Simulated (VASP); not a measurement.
Calculation: optB86b-vdW, VASP's PBE PAW potentials (set 64) (plane waves; VASP).

Input for VASP

**POSCAR**
```
PtTe2
1.0
  2.0766832056  -3.5969204263   0.0000000000
  2.0766832056   3.5969204263   0.0000000000
  0.0000000000   0.0000000000   5.3081079505
Te Pt
2 1
Cartesian
  2.0766832056   1.1989758734   1.3935858787
  2.0766832056  -1.1989758734   3.9145220718
  0.0000000000   0.0000000000   0.0000000000
```

**KPOINTS**
```
Automatic mesh
0
Gamma
9 9 6
0 0 0
```

### INCAR
```
AGGAC=0.0
ALGO=Normal
EDIFF=1E-7
EDIFFG=-0.01
ENCUT=520
GGA=MK
IBRION=2
ISIF=4
ISMEAR=1
LASPH=.TRUE.
LCHARG=.FALSE.
LMAXMIX=6
LREAL=.FALSE.
LUSE_VDW=.TRUE.
LWAVE=.FALSE.
NELM=100
NSW=30
PARAM1=0.1234
PARAM2=1.0
PREC=Accurate
SIGMA=0.1
SYSTEM=PtTe2
```

POTCAR, in this order: Te Pt (PBE.64 set). Program: vasp_std.

The resulting files:

OSZICAR:
```
       N       E                     dE             d eps       ncg     rms          rms(c)
DAV:   1     0.114343347059E+03    0.11434E+03   -0.93630E+03  1868   0.124E+03
DAV:   2    -0.345998304003E+01   -0.11780E+03   -0.11517E+03  2469   0.213E+02
DAV:   3    -0.784426492047E+01   -0.43843E+01   -0.43500E+01  2175   0.444E+01
DAV:   4    -0.790680518182E+01   -0.62540E-01   -0.62531E-01  2567   0.569E+00
DAV:   5    -0.790767863250E+01   -0.87345E-03   -0.87345E-03  2259   0.553E-01    0.113E+01
DAV:   6    -0.769372171037E+01    0.21396E+00   -0.26324E+00  1881   0.145E+01    0.775E+00
DAV:   7    -0.756229243965E+01    0.13143E+00   -0.63836E-01  1881   0.808E+00    0.353E+00
DAV:   8    -0.754428755404E+01    0.18005E-01   -0.75561E-02  1986   0.210E+00    0.105E+00
DAV:   9    -0.754201110330E+01    0.22765E-02   -0.92376E-03  2056   0.902E-01    0.562E-01
DAV:  10    -0.754210247428E+01   -0.91371E-04   -0.16224E-03  2091   0.276E-01    0.847E-02
DAV:  11    -0.754204517779E+01    0.57296E-04   -0.33178E-04  2224   0.159E-01    0.431E-02
DAV:  12    -0.754204716245E+01   -0.19847E-05   -0.19666E-05  2091   0.343E-02    0.384E-02
DAV:  13    -0.754204831800E+01   -0.11555E-05   -0.57992E-06  2070   0.195E-02    0.922E-03
DAV:  14    -0.754204713825E+01    0.11797E-05   -0.32647E-06  2056   0.177E-02    0.220E-03
DAV:  15    -0.754204718801E+01   -0.49757E-07   -0.26423E-07  1973   0.337E-03
   1 F= -.75420472E+01 E0= -.75417880E+01  d E =-.754205E+01
       N       E                     dE             d eps       ncg     rms          rms(c)
DAV:   1    -0.756665849683E+01   -0.24611E-01   -0.11307E+00  1888   0.675E+00    0.795E-01
DAV:   2    -0.756594627046E+01    0.71223E-03   -0.32564E-02  2063   0.122E+00    0.313E-01
DAV:   3    -0.756516301651E+01    0.78325E-03   -0.12790E-03  2398   0.278E-01    0.189E-01
DAV:   4    -0.756490406754E+01    0.25895E-03   -0.84327E-04  2042   0.211E-01    0.858E-02
DAV:   5    -0.756490138077E+01    0.26868E-05   -0.12878E-04  1972   0.994E-02    0.272E-02
DAV:   6    -0.756490381283E+01   -0.24321E-05   -0.13143E-05  2183   0.290E-02    0.109E-02
DAV:   7    -0.756490423577E+01   -0.42294E-06   -0.10757E-06  2063   0.775E-03    0.133E-03
DAV:   8    -0.756490418042E+01    0.55342E-07   -0.88912E-08  1147   0.250E-03
   2 F= -.75649042E+01 E0= -.75646484E+01  d E =-.228570E-01
       N       E                     dE             d eps       ncg     rms          rms(c)
DAV:   1    -0.758462870959E+01   -0.19724E-01   -0.26030E+00  1867   0.102E+01    0.128E+00
DAV:   2    -0.758266505472E+01    0.19637E-02   -0.75401E-02  2070   0.188E+00    0.492E-01
DAV:   3    -0.758085611416E+01    0.18089E-02   -0.30290E-03  2426   0.434E-01    0.293E-01
DAV:   4    -0.758021513191E+01    0.64098E-03   -0.21104E-03  2021   0.331E-01    0.146E-01
DAV:   5    -0.758020469423E+01    0.10438E-04   -0.30974E-04  2028   0.157E-01    0.441E-02
DAV:   6    -0.758021014437E+01   -0.54501E-05   -0.31305E-05  2136   0.440E-02    0.186E-02
DAV:   7    -0.758021100828E+01   -0.86390E-06   -0.26576E-06  2112   0.123E-02    0.227E-03
DAV:   8    -0.758021096593E+01    0.42344E-07   -0.14714E-07  1357   0.312E-03
   3 F= -.75802110E+01 E0= -.75799918E+01  d E =-.381638E-01
       N       E                     dE             d eps       ncg     rms          rms(c)
DAV:   1    -0.758063417026E+01   -0.42316E-03   -0.64582E-02  1881   0.160E+00    0.207E-01
DAV:   2    -0.758056384510E+01    0.70325E-04   -0.18845E-03  2028   0.303E-01    0.778E-02
DAV:   3    -0.758051904206E+01    0.44803E-04   -0.86554E-05  2391   0.751E-02    0.460E-02
DAV:   4    -0.758050509673E+01    0.13945E-04   -0.53961E-05  2014   0.532E-02    0.261E-02
DAV:   5    -0.758050493287E+01    0.16386E-06   -0.91987E-06  1986   0.278E-02    0.695E-03
DAV:   6    -0.758050534322E+01   -0.41035E-06   -0.89176E-07  2148   0.741E-03    0.307E-03
DAV:   7    -0.758050543898E+01   -0.95761E-07   -0.68365E-08  1042   0.207E-03
   4 F= -.75805054E+01 E0= -.75802550E+01  d E =-.384583E-01
       N       E                     dE             d eps       ncg     rms          rms(c)
DAV:   1    -0.758441555358E+01   -0.39102E-02   -0.15821E-01  1916   0.284E+00    0.349E-01
DAV:   2    -0.758220749824E+01    0.22081E-02   -0.67766E-03  2028   0.651E-01    0.201E-01
DAV:   3    -0.758177540646E+01    0.43209E-03   -0.10075E-03  2161   0.286E-01    0.867E-02
DAV:   4    -0.758162947128E+01    0.14594E-03   -0.44644E-04  2140   0.155E-01    0.673E-02
DAV:   5    -0.758162501764E+01    0.44536E-05   -0.45838E-05  2042   0.540E-02    0.106E-02
DAV:   6    -0.758162559098E+01   -0.57334E-06   -0.34944E-06  2319   0.142E-02    0.653E-03
DAV:   7    -0.758162583385E+01   -0.24287E-06   -0.48965E-07  1916   0.623E-03    0.292E-03
DAV:   8    -0.758162589522E+01   -0.61373E-07   -0.39480E-08  1063   0.163E-03
   5 F= -.75816259E+01 E0= -.75813700E+01  d E =-.112046E-02
       N       E                     dE             d eps       ncg     rms          rms(c)
DAV:   1    -0.758255891775E+01   -0.93308E-03   -0.44632E-02  1916   0.151E+00    0.184E-01
DAV:   2    -0.758194050703E+01    0.61841E-03   -0.18910E-03  2014   0.344E-01    0.105E-01
DAV:   3    -0.758181944722E+01    0.12106E-03   -0.28240E-04  2182   0.151E-01    0.456E-02
DAV:   4    -0.758177882072E+01    0.40626E-04   -0.12401E-04  2133   0.818E-02    0.353E-02
DAV:   5    -0.758177760252E+01    0.12182E-05   -0.12872E-05  2063   0.286E-02    0.554E-03
DAV:   6    -0.758177778387E+01   -0.18135E-06   -0.96365E-07  2283   0.743E-03    0.343E-03
DAV:   7    -0.758177787255E+01   -0.88682E-07   -0.13167E-07  1343   0.331E-03
   6 F= -.75817779E+01 E0= -.75815191E+01  d E =-.127243E-02
```

**OUTCAR**
```
------------------------ aborting loop because EDIFF is reached ----------------------------------------
  FORCE on cell =-STRESS in cart. coord.  units (eV):
  Direction    XX          YY          ZZ          XY          YZ          ZX
  --------------------------------------------------------------------------------------
  Total       -1.1709880     -1.1709879     -1.1690902     -0.0000000      0.0000000      0.0000000
  in kB      -23.6587733    -23.6587697    -23.6204296     -0.0000000      0.0000000      0.0000000
  external PRESSURE =     -23.6459908 kB  Pullay stress =       0.0000000 kB
  volume of cell :       79.30
      direct lattice vectors                 reciprocal lattice vectors
     2.046773441 -3.545115326  0.000000000     0.244286930 -0.141039135  0.000000000
     2.046773441  3.545115326  0.000000000     0.244286930  0.141039135  0.000000000
    -0.000000000  0.000000000  5.464377402    -0.000000000 -0.000000000  0.183003465
  FREE ENERGIE OF THE ION-ELECTRON SYSTEM (eV)
  ---------------------------------------------------
  free  energy   TOTEN  =        -7.5817778726 eV

  energy  without entropy=       -7.5810016406  energy(sigma->0) =       -7.58151913

 reached required accuracy - stopping structural energy minimisation
```
(Selected blocks of OUTCAR.)

### CONTCAR
```
PtTe2
   1.00000000000000
     2.0467734411474976   -3.5451153257277759    0.0000000000000000
     2.0467734411474976    3.5451153257277759    0.0000000000000000
    -0.0000000000000000    0.0000000000000000    5.4643774024955416
  Te              Pt
     2     1
Direct
     0.3333330000000032    0.6666669999999968    0.2512996392714195
     0.6666669999999968    0.3333330000000032    0.7487003607285805
     1.0000000000000000    1.0000000000000000    0.0000000000000000
```

The compound is PtTe2 in the 1T layered structure. This cell is one point of a volume scan, at 1.06 of the reference volume. Symmetry was kept, so distortions that lower it aren't found.
